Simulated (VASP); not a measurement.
Data:

```xyz
2
Lattice="3.2527 0.0000 0.0000 0.0000 3.2527 0.0000 0.0000 0.0000 3.2527" Properties=species:S:1:pos:R:3 pbc="T T T"
Zr     1.6263     1.6263     1.6263
Cu     0.0000     0.0000     0.0000
```

Computed with PBE GGA, VASP's PBE PAW potentials (set 64) (plane waves; VASP). Numerical set-up: 400 eV cut-off, 10×10×10 Γ-centred mesh, first-order Methfessel-Paxton smearing of 0.10 eV, potentials Zr_sv Cu.

Problem. Give the stress tensor in GPa (positive for a compressed cell).

Solution. 
```
1.91  0.00  0.00
0.00  1.91  0.00
0.00  0.00  1.91
```
The pressure is its mean diagonal, 1.91 GPa.

The structure comes from a computed database's ZrCu entry (Pm-3m); how it stands against other phases isn't given here. The cell was not relaxed at this level. The electron count is odd and the run is not spin-polarised, which forces a metal.
